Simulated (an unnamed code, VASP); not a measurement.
# Cross-check of Zr (linear Zr chain) between VASP and the unnamed code, part 2 of 2

One calculation is typed for both programs; each brings its own data sets. How far apart do they land? The structure shown is the end of the unnamed-code relaxation below.

VASP 6.6.1 and the unnamed code.

So far: The structure; the unnamed code: relaxation, PBE; VASP: single point, PBE, pair 1; Side by side; VASP: single point, PBE, pair 2; Differences.

In doubt: warnings of the run leave room for a lower electronic state (step 8), so energies may not be the lowest and differences between runs may mislead.

### 8. The unnamed code: relaxation, RPBE

Level of this step: the unnamed code beside VASP: Kohn-Sham DFT, plane waves, RPBE (unnamed code).

This run makes the geometry at which the two programs are then compared. The cell compared in this pair holds 289.02 Å³, against 286.30 Å³ for the pair before.

The structure compared here is the end of the unnamed-code relaxation.

The input, input.yaml:

```yaml
crystal:
  lattice:
    - [7.5, 0.0, 0.0]
    - [0.0, 7.5, 0.0]
    - [0.0, 0.0, 6.65]
  atoms:
    - { symbol: Zr, position: [0.5, 0.5, 0.0], spin: 1.0 }
    - { symbol: Zr, position: [0.5, 0.5, 0.5], spin: -1.0 }
magnetization:
  spin_polarized: true
kpoints:
  mp_grid: { grid: [1, 1, 13] }
scf:
  occupations: { method: fermi_dirac, width: 0.05 }
hamiltonian:
  xc: rpbe
relax:
  cell: { fix: [a, b, alpha, beta, gamma] }
  max_steps: 60
```

Command:

```bash
$ dft run input.yaml --threads 4 --pin off --max-ram 8192MiB --backend cpu --events-out ev --progress --plain --runs-dir out
```

Numbers of over 12 decimals in the logs are rounded to 6 here.

The log of the run:

```text
[...]
Crystal: 2 atoms, lattice volume = 374.062 Å³
Basis set: ecut = 420 eV, 7343 PW (Γ), exchange–correlation on 108×108×90 points (8 copies of the dense FFT grid, shifted against one another)
Bands: 17, of which v1, the nominal top of the filled ones, is band 12 counted from 1 (11 counted from 0)
Symmetry: 16 space group operations
[...]
0.000000      -0.471598       0.000000
        0.000000       0.000000      -0.003231
  P = ⅓ Tr σ = -0.3155 GPa (-3.155 kbar)
--- Relaxed structure (8 steps of the walk, 8 accepted, 2 SCFs on fresh bases) ---
[...]
cell:  # Å, volume = 289.0241 Å³
    - [7.5, 0.0, 0.0]
    - [0.0, 7.5, 0.0]
    - [0.0, 0.0, 5.138207]
  atoms:
    - { symbol: Zr, position: [0.5, 0.5, 0.0] }
    - { symbol: Zr, position: [0.5, 0.5, 0.5] }
[key lines of the parts left out:]
SCF converged after 4 iterations
Magnetization: 0.0000 μB (12.0000 up, 12.0000 down)
Free energy (F): -8374.422739 eV
Fermi energy:    -0.493957 eV
```

It took 23 s on 4 threads of Arm Neoverse V2, shared host.

### 9. VASP: single point, RPBE

The same cell, functional, mesh and smearing now go to VASP, with its own data sets.

The input, INCAR:

```
SYSTEM = Zr
PREC = Accurate
ENCUT = 500
EDIFF = 1E-06
NELM = 200
ISMEAR = -1
SIGMA = 0.05
LREAL = .FALSE.
ALGO = Normal
GGA = RP
NBANDS = 19
ISPIN = 2
MAGMOM = -0 0
LASPH = .TRUE.
LMAXMIX = 4
LORBIT = 11
LWAVE = .FALSE.
LCHARG = .FALSE.
ISIF = 2
GGA_COMPAT = .FALSE.
KPAR = 2
```

The input, POSCAR:

```
Zr
1.0
    7.5000000000      0.0000000000      0.0000000000
    0.0000000000      7.5000000000      0.0000000000
    0.0000000000      0.0000000000      5.1382068959
Zr
2
Direct
    0.5000000000      0.5000000000      0.0000000000
    0.5000000000      0.5000000000      0.5000000000
```

The input, KPOINTS:

```
Automatic mesh
0
Gamma
1 1 13
0 0 0
```

PAW data sets: Zr_sv (PBE family, release 64).

Command:

```bash
$ mpirun -np 2 vasp_std
```

The log of the run:

```text
[banner, memory and clock lines left out]
running    2 mpi-ranks, on    1 nodes
[...]
|                                                                             |
|               ----> ADVICE to this user running VASP <----                  |
|                                                                             |
|     You enforced a specific xc type in the INCAR file but a different       |
|     [... a line on the potential file left out ...]
|     I HOPE YOU KNOW WHAT YOU ARE DOING!                                     |
|                                                                             |

 LDA part: xc-table for (Slater+PW92), standard interpolation
 POSCAR, INCAR and KPOINTS ok, starting setup
[...]
entering main loop
       N       E                     dE             d eps       ncg     rms          rms(c)
DAV:   1     0.157785538784E+03    0.15779E+03   -0.11423E+04   732   0.932E+02
DAV:   2     0.905514304458E+01   -0.14873E+03   -0.14567E+03   775   0.238E+02
DAV:   3    -0.873826998907E+01   -0.17793E+02   -0.17378E+02   946   0.551E+01
DAV:   4    -0.103733942408E+02   -0.16351E+01   -0.14539E+01   753   0.111E+01
[...]
DAV:  23    -0.928112620728E+01    0.75474E-06   -0.22898E-05   420   0.252E-02    0.202E-04
DAV:  24    -0.928112482905E+01    0.13782E-05   -0.10604E-05   426   0.177E-02    0.123E-04
DAV:  25    -0.928112479489E+01    0.34164E-07   -0.43418E-06   423   0.115E-02
   1 F= -.92811248E+01 E0= -.92464754E+01  d E =-.692988E-01  mag=    -0.0000
```

Parts of OUTCAR (step 9):

```text
  Total       -0.8656075     -0.8656075      0.0871866     -0.0000000      0.0000000     -0.0000000
  in kB       -4.7984116     -4.7984116      0.4833107     -0.0000000      0.0000000     -0.0000000
  external PRESSURE =      -3.0378375 kB  Pullay stress =       0.0000000 kB

 POSITION                                       TOTAL-FORCE (eV/Angst)
 -----------------------------------------------------------------------------------
      3.75000      3.75000      0.00000         0.000000      0.000000      0.000000
      3.75000      3.75000      2.56910         0.000000      0.000000      0.000000
 -----------------------------------------------------------------------------------
    total drift:                                0.000000      0.000000      0.000000

  FREE ENERGIE OF THE ION-ELECTRON SYSTEM (eV)
  ---------------------------------------------------
  free  energy   TOTEN  =        -9.2811247949 eV

  energy  without entropy=       -9.2118259742  energy(sigma->0) =       -9.24647538

 magnetization (x)
# of ion       s       p       d       tot
------------------------------------------
    1       -0.000  -0.000  -0.000  -0.000
    2       -0.000  -0.000  -0.000  -0.000
--------------------------------------------------
tot         -0.000  -0.000  -0.000  -0.000

[... 1 part as in an earlier step ...]

[... 2 further parts left out ...]
[key lines of the parts left out:]
E-fermi :  -1.3055
```

### 10. Comparison

What differs besides the data sets and the points named for the pairs above, as far as they apply: the unnamed code makes its cores anew for this functional, VASP keeps those of its PBE data sets. Total energies have different zeros and are not compared.

Both answers:

```csv
quantity,unnamed code,VASP,difference
pressure (GPa),-0.32,-0.30,-0.01
```

### 11. What came out

- difference in pressure (single point, PBE, pair 1): -0.016 GPa
- difference in pressure (single point, PBE, pair 2): -0.0038 GPa
- difference in pressure (single point, RPBE): -0.012 GPa

The difference in pressure is -0.016 GPa (single point, PBE, pair 1), within the 1 GPa picked in this series as the mark of a large difference. 1 further pair of this series is not shown here. How closely two codes agree says nothing of how well the functional describes the real material.

[Lines on the potential files, build, host, timing and source positions are cut from VASP's logs without a mark.]

[Logs are printed without paths, hosts, clocks, repeated set-up lines and the standing remarks that a program may print on its own settings, such as how far it seeks lower states.]

[Hosts, paths, dates, database ids (printed as entryN), source tags and the programs' standing remarks are cut or masked in the printed files.]

[VASP runs that did not converge can be left out without a line of their own.]
